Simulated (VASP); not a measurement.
# CdSnTe2 (P6_3/mmc) in VASP: single point with r2SCAN

Aim: the single point of CdSnTe2 with r2SCAN.

Everything below comes from runs of VASP 6.6.1. Logs are shortened: lines on timing, memory, paths and dates and some standing lists are left out, and cuts for length are marked.

### Step 1. The cell of the first run

The structure is hexagonal, space group P6_3/mmc (No. 194). The conventional cell has a = 5.372 Å, b = 5.372 Å, c = 10.885 Å, α = 90.00°, β = 90.00°, γ = 120.00°. Within 4.8 Å of Te (site symmetry 3m) lie 4 Te at 3.57 to 3.67 Å and 4 Sn at 3.60 to 3.61 Å and 6 Cd at 3.60 to 4.76 Å. Cd (site symmetry -6m2) has 3 Sn at 3.10 Å and 6 Te at 3.60 Å within 4.1 Å. Within 4.1 Å of Sn (site symmetry -6m2) lie 3 Cd at 3.10 Å and 8 Te at 3.60 to 3.61 Å.

### Step 2. Single point, r2SCAN

Input file POSCAR:

```
CdSnTe2
1.0
    5.3720470552     -0.0000002887      0.0000000000
   -2.6860232776      4.6523293645      0.0000000000
    0.0000000000      0.0000000000     10.8851190000
Te Cd Sn
4 2 2
Direct
    0.3333333333      0.6666666667      0.4184000000
    0.6666666667      0.3333333333      0.9184000000
    0.3333333333      0.6666666667      0.0816000000
    0.6666666667      0.3333333333      0.5816000000
    0.0000000000      0.0000000000      0.2500000000
    0.0000000000      0.0000000000      0.7500000000
    0.3333333333      0.6666666667      0.7500000000
    0.6666666667      0.3333333333      0.2500000000
```

Input file INCAR.step1:

```
SYSTEM = CdSnTe2
ALGO = Normal
EDIFF = 1E-4
ENCUT = 520
GGA = PE
ISMEAR = -1
LASPH = .TRUE.
LCHARG = .FALSE.
LREAL = .FALSE.
LWAVE = .TRUE.
NBANDS = 48
NELM = 80
PREC = Accurate
SIGMA = 0.1
```

Input file INCAR.step2:

```
SYSTEM = CdSnTe2
ALGO = Normal
EDIFF = 1E-6
ENCUT = 520
ISIF = 2
ISMEAR = -1
ISTART = 1
LASPH = .TRUE.
LCHARG = .FALSE.
LMIXTAU = .TRUE.
LREAL = .FALSE.
LWAVE = .FALSE.
METAGGA = R2SCAN
NBANDS = 48
NELM = 80
PREC = Accurate
SIGMA = 0.1
```

Input file KPOINTS:

```
k-points
0
G
  7 7 3
  0 0 0
```

Potentials or basis: VASP PAW PBE potentials, release 64 (Te, Cd, Sn_d).

Run with:

```bash
cat potpaw_PBE.64/Te/POTCAR potpaw_PBE.64/Cd/POTCAR potpaw_PBE.64/Sn_d/POTCAR > POTCAR
cp INCAR.step1 INCAR
mpirun -np 1 vasp_std > vasp.out
cp INCAR.step2 INCAR
mpirun -np 1 vasp_std > vasp.out
```

OUTCAR:

```text
SYSTEM = CdSnTe2
   EDIFF = 1E-6
   ENCUT = 520
   ISIF = 2
   ISMEAR = -1
   ISTART = 1
   LASPH = .TRUE.
   LREAL = .FALSE.
   METAGGA = R2SCAN
   NELM = 80
   PREC = Accurate

 ion  position               nearest neighbor table
   1  0.333  0.667  0.418-   4 3.57   4 3.57   4 3.57   8 3.60   5 3.60   8 3.60   5 3.60   5 3.60
                             8 3.60   7 3.61   3 3.67
   2  0.667  0.333  0.918-   3 3.57   3 3.57   3 3.57   7 3.60   6 3.60   7 3.60   6 3.60   6 3.60
                             7 3.60   8 3.61   4 3.67
   3  0.333  0.667  0.082-   2 3.57   2 3.57   2 3.57   8 3.60   5 3.60   8 3.60   5 3.60   5 3.60
                             8 3.60   7 3.61   1 3.67
   4  0.667  0.333  0.582-   1 3.57   1 3.57   1 3.57   7 3.60   6 3.60   7 3.60   6 3.60   6 3.60
                             7 3.60   8 3.61   2 3.67
   5  0.000  0.000  0.250-   8 3.10   8 3.10   8 3.10   1 3.60   3 3.60   1 3.60   3 3.60   1 3.60
                             3 3.60
   6  0.000  0.000  0.750-   7 3.10   7 3.10   7 3.10   2 3.60   4 3.60   4 3.60   2 3.60   4 3.60
                             2 3.60
   7  0.333  0.667  0.750-   6 3.10   6 3.10   6 3.10   2 3.60   4 3.60   2 3.60   4 3.60   2 3.60
                             4 3.60   3 3.61   1 3.61
   8  0.667  0.333  0.250-   5 3.10   5 3.10   5 3.10   3 3.60   1 3.60   3 3.60   1 3.60   1 3.60
                             3 3.60   2 3.61   4 3.61

  LATTYP: Found a hexagonal cell.
 ALAT       =     5.3720470552
 C/A-ratio  =     2.0262516110

  Lattice vectors:

 A1 = (   5.3720470552,  -0.0000002887,   0.0000000000)
 A2 = (  -2.6860232776,   4.6523293645,   0.0000000000)
 A3 = (   0.0000000000,   0.0000000000,  10.8851190000)

Analysis of symmetry for initial positions (statically):
=====================================================================
 Subroutine PRICEL returns:
 Original cell was already a primitive cell.

 Routine SETGRP: Setting up the symmetry group for a
 hexagonal supercell.

 Subroutine GETGRP returns: Found 24 space group operations
 (whereof 12 operations were pure point group operations)
 out of a pool of 24 trial point group operations.

The static configuration has the point symmetry D_3d.
 The point group associated with its full space group is D_6h.

Analysis of symmetry for dynamics (positions and initial velocities):
=====================================================================
 Subroutine PRICEL returns:
 Original cell was already a primitive cell.

 Routine SETGRP: Setting up the symmetry group for a
 hexagonal supercell.

 Subroutine GETGRP returns: Found 24 space group operations
 (whereof 12 operations were pure point group operations)
 out of a pool of 24 trial point group operations.

[... 114 lines left out ...]
   PSTRESS=    0.0 pullay stress
   NELECT =      76.0000    total number of electrons
   NUPDOWN=      -1.0000    fix difference up-down
   EMIN   =  10.00;   EMAX   =-10.00  energy-range for DOS
   EFERMI =   0.00;   METHOD = LEGACY
   ISMEAR =    -1;   SIGMA  =   0.10  broadening in eV -4-tet -1-fermi 0-gaus
   EFERMI_NEDOS =   21; number of points for ismear=-14 and -15
   IALGO  =     38    algorithm
   IMIX   =      4    mixing-type and parameters
     AMIX     =   0.40;   BMIX     =  1.00
     AMIX_MAG =   1.60;   BMIX_MAG =  1.00
  volume/ion in A,a.u.               =      34.01       229.48
  Fermi-wavevector in a.u.,A,eV,Ry     =   1.070200  2.022384 15.583130  1.145328
  Thomas-Fermi vector in A             =   2.205903
   LORBIT       =      0    0 simple, 1 ext, 2 COOP (PROOUT), +10 PAW based schemes
   METAGGA = R2SCAN    functional components
   LHFCALC =     F    Hartree Fock is set to
   AEXX    =    0.0000 exact exchange contribution
   IVDW    =     0    specifies the selected vdW correction
   LEPSILON=     F    determine dielectric tensor
   LRPA    =     F    only Hartree local field effects (RPA)
 non-spin polarized calculation
  energy-cutoff  :      520.00
  volume of cell :      272.05
 maximum number of plane-waves:      7347
 NGX is ok and might be reduce to    40
   NGX = 19   NGY = 19   NGZ = 41

 number of electron      75.9999997 magnetization

 Free energy of the ion-electron system (eV)
  ---------------------------------------------------
  ext. energy  EPLUGINS =         0.00000000
  ---------------------------------------------------
  free energy    TOTEN  =      -188.90302392 eV

  energy without entropy =     -188.67805178  energy(sigma->0) =     -188.79053785

 E-fermi :   4.0331     XC(G=0):  -9.5834

 val. band max:        4.0176993299   @ k =   0.2857   0.2857   0.3333
 cond. band min:       4.0487455933   @ k =   0.4286   0.1429   0.0000
 fundamental gap:      0.0310462634
 Fermi energy:         4.0331105228

 k-point     1 :       0.0000    0.0000    0.0000
  band No.  band energies     occupation
      1     -18.3692      2.00000
      2     -18.3691      2.00000
      3     -18.3505      2.00000
      4     -18.3504      2.00000
      5     -18.3503      2.00000
      6     -18.3503      2.00000
[... 805 lines left out ...]
     47       8.0840      0.00000
     48       8.6052      0.00000

------------------------ aborting loop because EDIFF is reached ----------------------------------------

  FORCE on cell =-STRESS in cart. coord.  units (eV):
  Direction    XX          YY          ZZ          XY          YZ          ZX
  --------------------------------------------------------------------------------------
  -------------------------------------------------------------------------------------
  Total       -7.7905813     -7.7905813     -5.3021020      0.0000000      0.0000000     -0.0000000
  in kB      -45.8814375    -45.8814375    -31.2259190      0.0000000      0.0000000     -0.0000000
  external PRESSURE =     -40.9962647 kB  Pullay stress =       0.0000000 kB

 VOLUME and BASIS-vectors are now :
 -----------------------------------------------------------------------------
  energy-cutoff  :      520.00
  volume of cell :      272.05
      direct lattice vectors                 reciprocal lattice vectors
     5.372047055 -0.000000289  0.000000000     0.186148785  0.107473038  0.000000000
    -2.686023278  4.652329364  0.000000000     0.000000012  0.214946095  0.000000000
     0.000000000  0.000000000 10.885119000     0.000000000  0.000000000  0.091868541

 POSITION                                       TOTAL-FORCE (eV/Angst)
 -----------------------------------------------------------------------------------
      0.00000      3.10155      4.55433         0.000000      0.000000      0.009190
      2.68602      1.55078      9.99689         0.000000      0.000000      0.009190
      0.00000      3.10155      0.88823         0.000000      0.000000     -0.009190
      2.68602      1.55078      6.33079         0.000000     -0.000000     -0.009190
      0.00000      0.00000      2.72128         0.000000      0.000000      0.000000
      0.00000      0.00000      8.16384        -0.000000      0.000000     -0.000000
      0.00000      3.10155      8.16384        -0.000000     -0.000000      0.000000
      2.68602      1.55078      2.72128         0.000000      0.000000     -0.000000
 -----------------------------------------------------------------------------------
    total drift:                                0.000000     -0.000000      0.000000

  FREE ENERGIE OF THE ION-ELECTRON SYSTEM (eV)
  ---------------------------------------------------
  free  energy   TOTEN  =      -188.9030239155 eV

  energy  without entropy=     -188.6780517846  energy(sigma->0) =     -188.79053785
```

OUTCAR.step1:

```text
SYSTEM = CdSnTe2
   EDIFF = 1E-4
   ENCUT = 520
   GGA = PE
   ISMEAR = -1
   LASPH = .TRUE.
   LREAL = .FALSE.
   NELM = 80
[... 1058 lines left out ...]
      0.00000      0.00000      8.16384        -0.000000     -0.000000      0.000000
      0.00000      3.10155      8.16384        -0.000000      0.000000      0.000000
      2.68602      1.55078      2.72128         0.000000     -0.000000      0.000000
 -----------------------------------------------------------------------------------
    total drift:                                0.000000     -0.000000      0.000000

  FREE ENERGIE OF THE ION-ELECTRON SYSTEM (eV)
  ---------------------------------------------------
  free  energy   TOTEN  =       -20.0952441750 eV

  energy  without entropy=      -19.8569662935  energy(sigma->0) =      -19.97610523
```

Wall time 9.4 min (1 thread of Intel Xeon Platinum 8375C at 2.90GHz (Ice Lake), shared host); peak memory 0.49 GiB.

What came out:

```yaml
Free_energy: -188.9030 eV
Pressure: -4.1 GPa
Largest_force: 0.009 eV/Å
Band_gap_on_the_k_mesh: zero (bands 38 and 39 overlap by 0.64 eV)
```

Forces on the atoms (eV/Å):
```
Te   0.000  0.000  0.009
Te   0.000  0.000  0.009
Te   0.000  0.000 -0.009
Te   0.000  0.000 -0.009
Cd   0.000  0.000  0.000
Cd   0.000  0.000  0.000
Sn   0.000  0.000  0.000
Sn   0.000  0.000  0.000
```

Caveat: the cell stands under tension; semilocal functionals underestimate gaps, and a narrow one can read as zero; the PAW data sets were made with another functional, which shifts forces and pressure a little; spin-orbit coupling is left out, which moves the levels of the heavy elements.

The gap in the log of VASP goes by the Fermi energy; the results here count the filled bands.